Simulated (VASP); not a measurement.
Level of theory: PBE GGA, VASP's PBE PAW potentials (set 64) (plane waves; VASP).

The input files of a VASP run:

### POSCAR
```
CoPdO2
11.6212260
  0.1201531577   0.0693704778   0.5000000000
 -0.1201531577   0.0693704778   0.5000000000
  0.0000000000  -0.1387409556   0.5000000000
Co Pd O
1 1 2
Cart
  0.0000000000   0.0000000000   0.7500000000
  0.0000000000   0.0000000000   0.0000000000
  0.0000000000   0.0000000000   1.3312890000
 -0.0000000000  -0.0000000000   0.1687110000
```

**INCAR**
```
ALGO = Normal
ENCUT = 400   # plane-wave cut-off (eV)
LMAXMIX = 4   # l cut-off of mixed one-centre charges
NELM = 100   # most electronic steps
LCHARG = F
ISMEAR = -1   # Fermi-Dirac
ISPIN = 2
SIGMA = 0.1
LASPH = T
GGA = PE   # PBE
LWAVE = F
ISIF = 2   # forces and stress, cell fixed
LORBIT = 11   # lm-projected
SYSTEM = CoPdO2
PREC = Accurate
EDIFF = 1E-6
LREAL = F
```

**KPOINTS**
```
Automatic mesh
0
Gamma
5 5 5
0 0 0
```

POTCAR, in this order: Co Pd O (PBE.64 set). Program: vasp_std. The INCAR's line for the spin-polarised start is left out here.

Output of the run:

### OSZICAR
```
       N       E                     dE             d eps       ncg     rms          rms(c)
DAV:   1     0.226990108465E+03    0.22699E+03   -0.13452E+04  1604   0.136E+03
DAV:   2    -0.115619398594E+02   -0.23855E+03   -0.21725E+03  1711   0.346E+02
DAV:   3    -0.302380907724E+02   -0.18676E+02   -0.18176E+02  1821   0.113E+02
DAV:   4    -0.305746288818E+02   -0.33654E+00   -0.33518E+00  1816   0.157E+01
DAV:   5    -0.305834615949E+02   -0.88327E-02   -0.88316E-02  1916   0.254E+00    0.337E+01
DAV:   6    -0.542055467657E+02   -0.23622E+02   -0.23029E+02  2046   0.180E+02    0.777E+01
DAV:   7    -0.302452324442E+02    0.23960E+02   -0.26918E+01  2130   0.910E+01    0.295E+01
DAV:   8    -0.254171981430E+02    0.48280E+01   -0.17690E+01  2141   0.123E+02    0.146E+01
DAV:   9    -0.255838673175E+02   -0.16667E+00   -0.34908E+00  1878   0.161E+01    0.956E+00
DAV:  10    -0.252606897846E+02    0.32318E+00   -0.17356E+00  2286   0.224E+01    0.434E+00
DAV:  11    -0.253274883923E+02   -0.66799E-01   -0.26299E-01  1999   0.727E+00    0.241E+00
DAV:  12    -0.253355665980E+02   -0.80782E-02   -0.22095E-02  1910   0.205E+00    0.198E+00
DAV:  13    -0.253466792329E+02   -0.11113E-01   -0.20029E-02  2130   0.275E+00    0.439E-01
DAV:  14    -0.253472387905E+02   -0.55956E-03   -0.46005E-03  2367   0.817E-01    0.276E-01
DAV:  15    -0.253471908869E+02    0.47904E-04   -0.85094E-04  2397   0.417E-01    0.149E-01
DAV:  16    -0.253472268041E+02   -0.35917E-04   -0.15473E-04  2078   0.141E-01    0.845E-02
DAV:  17    -0.253472120958E+02    0.14708E-04   -0.40243E-05  2366   0.110E-01    0.418E-02
DAV:  18    -0.253472124431E+02   -0.34728E-06   -0.14091E-05  2247   0.466E-02    0.123E-02
DAV:  19    -0.253472127614E+02   -0.31834E-06   -0.88022E-07   908   0.146E-02
   1 F= -.25347213E+02 E0= -.25312382E+02  d E =-.696619E-01  mag=    -0.0005
```

**OUTCAR**
```
------------------------ aborting loop because EDIFF is reached ----------------------------------------
  FORCE on cell =-STRESS in cart. coord.  units (eV):
  Direction    XX          YY          ZZ          XY          YZ          ZX
  --------------------------------------------------------------------------------------
  Total        3.0662281      3.0662299      4.5077434      0.0000000      0.0000000      0.0000000
  in kB      125.1780189    125.1780905    184.0275301      0.0000000      0.0000000      0.0000000
  external PRESSURE =     144.7945465 kB  Pullay stress =       0.0000000 kB
  volume of cell :       39.25
      direct lattice vectors                 reciprocal lattice vectors
     1.396327000  0.806170000  5.810613000     0.358082312  0.206738860  0.057366294
    -1.396327000  0.806170000  5.810613000    -0.358082312  0.206738860  0.057366294
     0.000000000 -1.612340000  5.810613000     0.000000000 -0.413477720  0.057366294
 POSITION                                       TOTAL-FORCE (eV/Angst)
 -----------------------------------------------------------------------------------
      0.00000      0.00000      8.71592         0.000000     -0.000000      0.000000
      0.00000      0.00000      0.00000         0.000000      0.000000      0.000000
      0.00000      0.00000     15.47121         0.000000      0.000000      0.072719
      0.00000      0.00000      1.96063         0.000000      0.000000     -0.072719
 -----------------------------------------------------------------------------------
    total drift:                               -0.000000     -0.000000      0.000000
  FREE ENERGIE OF THE ION-ELECTRON SYSTEM (eV)
  ---------------------------------------------------
  free  energy   TOTEN  =       -25.3472127614 eV

  energy  without entropy=      -25.2775508630  energy(sigma->0) =      -25.31238181

 total charge

# of ion       s       p       d       tot
------------------------------------------
    1        0.460   0.734   7.396   8.590
    2        0.496   0.516   8.516   9.528
    3        1.587   3.492   0.000   5.079
    4        1.587   3.492   0.000   5.079
--------------------------------------------------
tot          4.131   8.234  15.912  28.277

 magnetization (x)

# of ion       s       p       d       tot
------------------------------------------
    1       -0.000   0.000  -0.000  -0.000
    2       -0.000  -0.000  -0.000  -0.001
    3       -0.000  -0.000   0.000  -0.000
    4       -0.000  -0.000   0.000  -0.000
--------------------------------------------------
tot         -0.000  -0.000  -0.001  -0.001
```
(Selected blocks of OUTCAR.)

At this cut-off the stress carries a Pulay error, which pulls relaxed volumes low.  The run has a spin-polarised start. Only Co was started with a moment (3 μB), which vanished in the run; other spin orders were not tried.

The structure comes from a computed database's CoPdO2 entry, with the cell scaled to a compressed volume, hence the large positive pressure; how it stands against other phases isn't given here. The cell was not relaxed at this level. The k-mesh is coarse (spacing up to 0.52 per Å, 2π included), so the numbers may not be converged in it. The run is one of a series of settings (KPOINTS 5×5×5 Γ-centred mesh against the base run), some of them coarse on purpose.
